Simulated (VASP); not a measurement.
A convergence study with VASP on MnPt3 (space group Pmm2): a few settings are varied, all else stays as given below, so the limit is that of these other settings. The cell's lengths are 1 % over those of the tabulated start and one atom is moved, so it is off equilibrium.

```
CELL_PARAMETERS angstrom
      3.99708     0.00000     0.00000
      0.00000     3.99708     0.00000
      0.00000     0.00000     3.99708
ATOMIC_POSITIONS crystal
  Mn 0.00000 0.00000 0.00000
  Pt 0.00000 0.50000 0.50000
  Pt 0.50000 0.00000 0.50000
  Pt 0.51516 0.50000 0.00000
```

These are PBEsol GGA, VASP's PBE PAW potentials (set 64) (plane waves; VASP) values and carry that method's errors. The last row used: 900 eV cut-off, 7×7×7 Γ-centred mesh, first-order Methfessel-Paxton smearing of 0.10 eV, potentials Mn_pv Pt_pv.

Other spin orders were not tried in this run.  Energies of different potentials or hybrids have different zeros.

| setting | E (eV/atom) | pressure (GPa) | largest force (eV/Å) | moment (μB) | plane waves |
|---|---|---|---|---|---|
| ENCUT = 300, POTCAR Mn_pv Pt | [?] | [?] | [?] | 4.279 | 764 |
| ENCUT = 400, POTCAR Mn_pv Pt | -7.8713 | -18.88 | 0.419 | 4.279 | 1189 |
| ENCUT = 520, POTCAR Mn_pv Pt | -7.8715 | -18.62 | 0.419 | 4.279 | 1743 |
| ENCUT = 700, POTCAR Mn_pv Pt | -7.8714 | -18.58 | 0.419 | 4.279 | 2721 |
| ENCUT = 900, POTCAR Mn_pv Pt | -7.8712 | -18.56 | 0.419 | 4.279 | 3929 |
| ENCUT = 300, POTCAR Mn Pt | -7.8758 | -19.18 | 0.413 | 4.282 | 764 |
| ENCUT = 400, POTCAR Mn Pt | -7.8689 | -18.79 | 0.417 | 4.282 | 1189 |
| ENCUT = 520, POTCAR Mn Pt | -7.8687 | -18.72 | 0.417 | 4.282 | 1743 |
| ENCUT = 700, POTCAR Mn Pt | -7.8686 | -18.65 | 0.417 | 4.282 | 2721 |
| ENCUT = 900, POTCAR Mn Pt | -7.8683 | -18.66 | 0.417 | 4.282 | 3929 |
| ENCUT = 300, POTCAR Mn_sv Pt | -7.7305 | -62.54 | 0.438 | 4.284 | 764 |
| ENCUT = 400, POTCAR Mn_sv Pt | [?] | [?] | 0.419 | 4.276 | 1189 |
| ENCUT = 520, POTCAR Mn_sv Pt | -7.8918 | -19.29 | 0.418 | 4.276 | 1743 |
| ENCUT = 700, POTCAR Mn_sv Pt | -7.8911 | -18.71 | 0.417 | 4.276 | 2721 |
| ENCUT = 900, POTCAR Mn_sv Pt | -7.8908 | -18.74 | 0.417 | 4.276 | 3929 |
| ENCUT = 300, POTCAR Mn_pv Pt_pv | -7.8698 | -21.58 | 0.430 | 4.282 | 764 |
| ENCUT = 400, POTCAR Mn_pv Pt_pv | -7.8672 | -20.38 | 0.427 | 4.283 | 1189 |
| ENCUT = 520, POTCAR Mn_pv Pt_pv | -7.8629 | -18.35 | 0.423 | 4.284 | 1743 |
| ENCUT = 700, POTCAR Mn_pv Pt_pv | -7.8628 | -18.39 | 0.422 | 4.284 | 2721 |
| ENCUT = 900, POTCAR Mn_pv Pt_pv | -7.8629 | -18.16 | 0.423 | 4.284 | 3929 |

Task: Fill in the missing entries.

Result: 
- ENCUT = 300, POTCAR Mn_pv Pt, E (eV/atom): -7.8785
- ENCUT = 300, POTCAR Mn_pv Pt, pressure (GPa): -19.22
- ENCUT = 300, POTCAR Mn_pv Pt, largest force (eV/Å): 0.415
- ENCUT = 400, POTCAR Mn_sv Pt, E (eV/atom): -7.8904
- ENCUT = 400, POTCAR Mn_sv Pt, pressure (GPa): -19.36

Left out are rungs that failed or repeat a setting and relaxations that didn't move; long series are thinned to 24 rows.

The structure comes from a computed database's MnPt3 entry (space group no. 221); how it stands against other phases isn't given here. The cell was not relaxed at this level, it is distorted from the ideal structure.
